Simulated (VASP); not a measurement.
# InB2 in VASP: a series of runs

Runs on InB2. Level: PBE. Tasks: single point.

Everything below comes from runs of VASP 6.6.1. Logs are shortened: lines on timing, memory, paths and dates and some standing lists are left out, and cuts for length are marked.

### Step 1. The cell of the first run

Symmetry: Ibam, No. 72, orthorhombic system. The conventional cell has a = 3.189 Å, b = 7.277 Å, c = 7.305 Å, α = 90.00°, β = 90.00°, γ = 90.00°. Within 3.3 Å of In (site symmetry 222) lie 12 B at 2.52 to 3.09 Å and 2 In at 3.19 Å. B (site symmetry m) has 2 B at 1.60 Å within 2.1 Å.

### Step 2. Single point, PBE

INCAR

```
SYSTEM = InB2
PREC = Accurate
ENCUT = 520
EDIFF = 1E-6
ISMEAR = 0
SIGMA = 0.1
LREAL = .FALSE.
LASPH = .TRUE.
NELM = 100
ALGO = Normal
ISIF = 2
LWAVE = .FALSE.
LCHARG = .FALSE.
GGA = PE
NBANDS = 28
```

KPOINTS

```
Automatic mesh
0
G
  6 6 6
  0 0 0
```

POSCAR

```
InB2
1.0
   -1.5947222273      3.6384895360      3.6526669464
    1.5947222273     -3.6384895360      3.6526669464
    1.5947222273      3.6384895360     -3.6526669464
In B
2 4
Direct
    0.2500000000      0.2500000000      0.0000000000
    0.7500000000      0.7500000000      0.0000000000
    0.2385282275      0.0029215027      0.2414497302
    0.7614717725      0.9970784973      0.7585502698
    0.2614717725      0.5029215027     -0.2356067249
    0.7385282275      0.4970784973      1.2356067249
```

Potentials or basis: VASP PAW PBE potentials, release 64 (In_d, B).

Started as:

```
cat potpaw_PBE.64/In_d/POTCAR potpaw_PBE.64/B/POTCAR > POTCAR
mpirun -np 1 vasp_std > vasp.out
```

OUTCAR:

```text
SYSTEM = InB2
   PREC = Accurate
   ENCUT = 520
   EDIFF = 1E-6
   ISMEAR = 0
   LREAL = .FALSE.
   LASPH = .TRUE.
   NELM = 100
   ISIF = 2
   GGA = PE

 ion  position               nearest neighbor table
   1  0.250  0.250  0.000-   6 2.52   4 2.52   3 2.52   5 2.52   5 3.08   3 3.08   4 3.08   6 3.08
                             5 3.09   6 3.09   3 3.09   4 3.09   2 3.65   2 3.65   2 3.97   2 3.97
   2  0.750  0.750  0.000-   5 2.52   3 2.52   4 2.52   6 2.52   6 3.08   4 3.08   3 3.08   5 3.08
                             6 3.09   5 3.09   4 3.09   3 3.09   1 3.65   1 3.65   1 3.97   1 3.97
   3  0.239  0.003  0.241-   5 1.60   5 1.60   2 2.52   1 2.52   1 3.08   2 3.08   1 3.09   2 3.09

   4  0.761  0.997  0.759-   6 1.60   6 1.60   1 2.52   2 2.52   2 3.08   1 3.08   2 3.09   1 3.09

   5  0.261  0.503  0.764-   3 1.60   3 1.60   2 2.52   1 2.52   1 3.08   2 3.08   1 3.09   2 3.09

   6  0.739  0.497  0.236-   4 1.60   4 1.60   1 2.52   2 2.52   2 3.08   1 3.08   2 3.09   1 3.09

  LATTYP: Found a body centered orthorhombic cell.
 ALAT       =     3.1894444546
 B/A-ratio  =     2.2815820045
 C/A-ratio  =     2.2904722113

  Lattice vectors:

 A1 = (  -1.5947222273,   3.6384895360,   3.6526669464)
 A2 = (   1.5947222273,  -3.6384895360,   3.6526669464)
 A3 = (   1.5947222273,   3.6384895360,  -3.6526669464)

Analysis of symmetry for initial positions (statically):
=====================================================================
 Subroutine PRICEL returns:
 Original cell was already a primitive cell.

 Routine SETGRP: Setting up the symmetry group for a
 body centered orthorhombic supercell.

 Subroutine GETGRP returns: Found  8 space group operations
 (whereof  4 operations were pure point group operations)
 out of a pool of  8 trial point group operations.

The static configuration has the point symmetry C_2h.
 The point group associated with its full space group is D_2h.

Analysis of symmetry for dynamics (positions and initial velocities):
=====================================================================
 Subroutine PRICEL returns:
 Original cell was already a primitive cell.

 Routine SETGRP: Setting up the symmetry group for a
 body centered orthorhombic supercell.

 Subroutine GETGRP returns: Found  8 space group operations
 (whereof  4 operations were pure point group operations)
 out of a pool of  8 trial point group operations.

The dynamic configuration has the point symmetry C_2h.
 The point group associated with its full space group is D_2h.

 Subroutine INISYM returns: Found  8 space group operations
 (whereof  4 operations are pure point group operations),
 and found     1 'primitive' translations

----------------------------------------------------------------------------------------

                                     Primitive cell

  volume of cell :      84.7766

  direct lattice vectors                    reciprocal lattice vectors
    -1.594722227  3.638489536  3.652666946     0.000000000  0.137419661  0.136886283
     1.594722227 -3.638489536  3.652666946     0.313534226  0.000000000  0.136886283
     1.594722227  3.638489536 -3.652666946     0.313534226  0.137419661  0.000000000

  length of vectors
     5.396639779  5.396639779  5.396639779     0.193963960  0.342113381  0.342327145

  position of ions in fractional coordinates (direct lattice)
     0.250000000  0.250000000  0.000000000
     0.750000000  0.750000000  0.000000000
     0.238528227  0.002921503  0.241449730
     0.761471773  0.997078497  0.758550270
     0.261471773  0.502921503  0.764393275
     0.738528227  0.497078497  0.235606725

  ion indices of the primitive-cell ions
   primitive index   ion index
                 1           1
                 2           2
                 3           3
                 4           4
                 5           5
                 6           6

----------------------------------------------------------------------------------------

 KPOINTS: Automatic mesh

Automatic generation of k-mesh.
 Grid dimensions read from file:
 generate k-points for:    6    6    6

 Generating k-lattice:

  Cartesian coordinates                     Fractional coordinates (reciprocal lattice)
     0.000000000  0.022903277  0.022814380     0.166666667 -0.000000000  0.000000000
     0.052255704  0.000000000  0.022814380    -0.000000000  0.166666667  0.000000000
     0.052255704  0.022903277  0.000000000     0.000000000  0.000000000  0.166666667

  Length of vectors
     0.032327327  0.057018897  0.057054524

  Shift w.r.t. Gamma in fractional coordinates (k-lattice)
     0.000000000  0.000000000  0.000000000

 Subroutine IBZKPT returns following result:
 ===========================================

 Found     46 irreducible k-points:

 Following reciprocal coordinates:
            Coordinates               Weight
  0.000000  0.000000  0.000000      1.000000
  0.166667  0.000000  0.000000      4.000000
  0.333333 -0.000000  0.000000      4.000000
  0.500000  0.000000  0.000000      2.000000
 -0.000000  0.166667  0.000000      4.000000
  0.166667  0.166667  0.000000      8.000000
[... 16 lines left out ...]
 -0.166667  0.166667  0.166667      2.000000
  0.166667  0.333333  0.166667      4.000000
 [... further k-points ...]
   k-points           NKPTS =     46   k-points in BZ     NKDIM =     46   number of bands    NBANDS=     28
   number of dos      NEDOS =    301   number of ions     NIONS =      6
   total plane-waves  NPLWV =  64000
   dimension x,y,z NGX =    40 NGY =   40 NGZ =   40
   dimension x,y,z NGXF=    80 NGYF=   80 NGZF=   80
   ions per type =               2   4
   NGX,Y,Z   is equivalent  to a cutoff of  12.32, 12.32, 12.32 a.u.
   NGXF,Y,Z  is equivalent  to a cutoff of  24.64, 24.64, 24.64 a.u.
 SYSTEM =  InB2
   PREC   = accura    normal or accurate (medium, high low for compatibility)
   ISTART =      0    job   : 0-new  1-cont  2-samecut
   ICHARG =      2    charge: 1-file 2-atom 10-const
   ISPIN  =      1    spin polarized calculation?
   LNONCOLLINEAR =      F non collinear calculations
   LSORBIT =      F    spin-orbit coupling
   LASPH  =      T    aspherical Exc in radial PAW
   ENCUT  =  520.0 eV  38.22 Ry    6.18 a.u.  10.03 10.03 10.03*2*pi/ulx,y,z
   NELM   =    100;   NELMIN=  2; NELMDL= -5     # of ELM steps
   EDIFF  = 0.1E-05   stopping-criterion for ELM
   LREAL  =      F    real-space projection
   EDIFFG = 0.1E-04   stopping-criterion for IOM
   NSW    =      0    number of steps for IOM
   IBRION =     -1    ionic relax: 0-MD 1-quasi-New 2-CG
   NFREE  =      0    steps in history (QN), initial steepest desc. (CG)
   ISIF   =      2    stress and relaxation
   ISYM   =      2    0-nonsym 1-usesym 2-fastsym
   POTIM  = 0.5000    time-step for ionic-motion
   TEBEG  =    0.0;   TEEND  =   0.0 temperature during run
   PSTRESS=    0.0 pullay stress
   NELECT =      38.0000    total number of electrons
   NUPDOWN=      -1.0000    fix difference up-down
   EMIN   =  10.00;   EMAX   =-10.00  energy-range for DOS
   EFERMI =   0.00;   METHOD = LEGACY
   ISMEAR =     0;   SIGMA  =   0.10  broadening in eV -4-tet -1-fermi 0-gaus
   EFERMI_NEDOS =   21; number of points for ismear=-14 and -15
   IALGO  =     38    algorithm
   IMIX   =      4    mixing-type and parameters
     AMIX     =   0.40;   BMIX     =  1.00
     AMIX_MAG =   1.60;   BMIX_MAG =  1.00
  volume/ion in A,a.u.               =      14.13        95.35
  Fermi-wavevector in a.u.,A,eV,Ry     =   1.252883  2.367606 21.357290  1.569717
  Thomas-Fermi vector in A             =   2.386762
   LORBIT       =      0    0 simple, 1 ext, 2 COOP (PROOUT), +10 PAW based schemes
   GGA     = PE    functional components
   LHFCALC =     F    Hartree Fock is set to
   AEXX    =    0.0000 exact exchange contribution
   IVDW    =     0    specifies the selected vdW correction
   LEPSILON=     F    determine dielectric tensor
   LRPA    =     F    only Hartree local field effects (RPA)
 non-spin polarized calculation
 Gauss-broadening in eV      SIGMA  =   0.10
  energy-cutoff  :      520.00
  volume of cell :       84.78
 maximum number of plane-waves:      2302
   NGX = 21   NGY = 21   NGZ = 21

 number of electron      37.9999982 magnetization

 Free energy of the ion-electron system (eV)
  ---------------------------------------------------
  ext. energy  EPLUGINS =         0.00000000
  ---------------------------------------------------
  free energy    TOTEN  =       -28.73503560 eV

  energy without entropy =      -28.72559434  energy(sigma->0) =      -28.73031497

 E-fermi :   6.5608     XC(G=0): -10.6451

 val. band max:        6.5397380120   @ k =   0.1667   0.1667   0.1667
 cond. band min:       6.5948332232   @ k =   0.3333   0.3333   0.1667
 fundamental gap:      0.0550952112
 Fermi energy:         6.5607780932

 k-point     1 :       0.0000    0.0000    0.0000
  band No.  band energies     occupation
      1      -8.3888      2.00000
      2      -8.3258      2.00000
      3      -8.3256      2.00000
      4      -8.0635      2.00000
      5      -7.9973      2.00000
      6      -7.9739      2.00000
[... 20 lines left out ...]
     27      14.1465      0.00000
     28      15.4126      0.00000

 k-point     2 :       0.1667    0.0000    0.0000
  band No.  band energies     occupation
      1      -8.3817      2.00000
      2      -8.3279      2.00000
      3      -8.2985      2.00000
      4      -8.0524      2.00000
      5      -8.0119      2.00000
      6      -7.9695      2.00000
[... 20 lines left out ...]
     27      14.2746      0.00000
     28      14.3317      0.00000

 k-point     3 :       0.3333   -0.0000    0.0000
  band No.  band energies     occupation
      1      -8.3651      2.00000
      2      -8.3352      2.00000
      3      -8.2267      2.00000
      4      -8.0589      2.00000
      5      -8.0202      2.00000
      6      -7.9580      2.00000
[... 616 lines left out ...]
      3      -8.1195      2.00000
      4      -8.1088      2.00000
      5      -8.0684      2.00000
      6      -8.0368      2.00000
[... 20 lines left out ...]
     27      13.7356      0.00000
     28      15.1990      0.00000

 k-point    24 :       0.1667    0.3333    0.1667
  band No.  band energies     occupation
      1      -8.1508      2.00000
      2      -8.1508      2.00000
      3      -8.1417      2.00000
      4      -8.1417      2.00000
      5      -8.0701      2.00000
      6      -8.0701      2.00000
[... 20 lines left out ...]
     27      14.6144      0.00000
     28      14.6144      0.00000

 [... further k-points ...]

------------------------ aborting loop because EDIFF is reached ----------------------------------------

  FORCE on cell =-STRESS in cart. coord.  units (eV):
  Direction    XX          YY          ZZ          XY          YZ          ZX
  --------------------------------------------------------------------------------------
  -------------------------------------------------------------------------------------
  Total       -0.0407045     -0.0321320      0.0156303      0.0000000      0.0000000      0.0000000
  in kB       -0.7692660     -0.6072569      0.2953932      0.0000000      0.0000000      0.0000000
  external PRESSURE =      -0.3603766 kB  Pullay stress =       0.0000000 kB

 VOLUME and BASIS-vectors are now :
 -----------------------------------------------------------------------------
  energy-cutoff  :      520.00
  volume of cell :       84.78
      direct lattice vectors                 reciprocal lattice vectors
    -1.594722227  3.638489536  3.652666946     0.000000000  0.137419661  0.136886283
     1.594722227 -3.638489536  3.652666946     0.313534226  0.000000000  0.136886283
     1.594722227  3.638489536 -3.652666946     0.313534226  0.137419661  0.000000000

 POSITION                                       TOTAL-FORCE (eV/Angst)
 -----------------------------------------------------------------------------------
      0.00000      0.00000      1.82633        -0.000000     -0.000000      0.000000
      0.00000      0.00000      5.47900        -0.000000      0.000000     -0.000000
      0.00932      1.73576     -0.00000        -0.001367      0.001387     -0.000000
      1.58540      1.90272      3.65267         0.001367     -0.001387      0.000000
      1.60404      1.90272      0.00000        -0.001367     -0.001387      0.000000
     -0.00932      1.73576      3.65267         0.001367      0.001387     -0.000000
 -----------------------------------------------------------------------------------
    total drift:                               -0.000000     -0.000000      0.000000

  FREE ENERGIE OF THE ION-ELECTRON SYSTEM (eV)
  ---------------------------------------------------
  free  energy   TOTEN  =       -28.7350356012 eV

  energy  without entropy=      -28.7255943371  energy(sigma->0) =      -28.73031497
```

Wall time 49 s (1 thread of Intel Xeon 6975P-C (Granite Rapids), shared host); peak memory 0.28 GiB.

What came out:

```
Free energy            : -28.7350 eV
Pressure               : 0.0 GPa
Band gap on the k mesh : zero (bands 19 and 20 overlap by 4.30 eV)
```

Stress tensor (GPa, compression positive):
```
-0.08  0.00  0.00
 0.00 -0.06  0.00
 0.00  0.00  0.03
```

Caveat: spin-orbit coupling is left out, which moves the levels of the heavy elements.

### Step 3. Single point, PBE

INCAR

```
SYSTEM = InB2
PREC = Accurate ; ENCUT = 520
EDIFF = 1E-6 ; ISMEAR = 0
SIGMA = 0.1 ; LREAL = .FALSE.
LASPH = .TRUE. ; NELM = 100
ALGO = Normal ; ISIF = 2
LWAVE = .FALSE. ; LCHARG = .FALSE.
GGA = PE ; NBANDS = 16
```

KPOINTS

```
Automatic mesh
0
G
  16 16 12
  0 0 0
```

POSCAR

```
InB2
1.0
    1.5855886271     -3.6745566022      0.0000000000
    1.5855886271      3.6745566022      0.0000000000
    0.0000000000      0.0000000000      3.6822113486
In B
1 2
Direct
    0.0000000000      0.0000000000      0.5000000000
    0.7608841502      0.2391158498      0.0000000000
    0.2391158498      0.7608841502      0.0000000000
```

Potentials or basis: VASP PAW PBE potentials, release 64 (In_d, B).

Started as:

```
cat potpaw_PBE.64/In_d/POTCAR potpaw_PBE.64/B/POTCAR > POTCAR
mpirun -np 1 vasp_std > vasp.out
```

Wall time 2.3 min (1 thread of Intel Xeon 6975P-C (Granite Rapids), shared host); peak memory 0.44 GiB.

Results (log left out):

| Property | Result |
| --- | --- |
| Free energy | -14.4060 eV |
| Pressure | 0.0 GPa |
| Largest force | 0.005 eV/Å |
| Band gap on the k mesh | zero (an odd number of electrons rules out a gap without spin polarisation) |

Forces in eV/Å, atoms in the order of the input:
```
In   0.000  0.000  0.000
B    0.000  0.005  0.000
B    0.000 -0.005  0.000
```

Levels at points of the mesh, in eV from the Fermi level:
```tsv
k point	band 6	band 7	band 8	band 9	band 10	band 11	band 12	band 13
(0.00, 0.00, 0.00)	-11.81	-3.55	-2.74	-2.74	-2.09	4.85	5.44	7.38
(0.50, 0.00, 0.00)	-8.44	-8.21	-2.72	-1.80	0.84	1.91	2.53	4.46
(0.50, 0.50, 0.00)	-10.27	-7.91	-3.85	-1.27	2.60	2.79	3.74	4.91
(0.00, 0.00, 0.50)	-10.30	-7.85	-3.51	-1.25	2.33	2.67	3.58	7.02
(0.50, 0.00, 0.50)	-7.63	-7.01	-3.68	-2.84	-1.19	0.89	1.68	3.60
(0.50, 0.50, 0.50)	-8.76	-5.49	-5.37	-4.66	-3.56	5.53	7.13	7.83
```

Caveat: spin-orbit coupling is left out, which moves the levels of the heavy elements.

The gap in the log of VASP goes by the Fermi energy; the results here count the filled bands.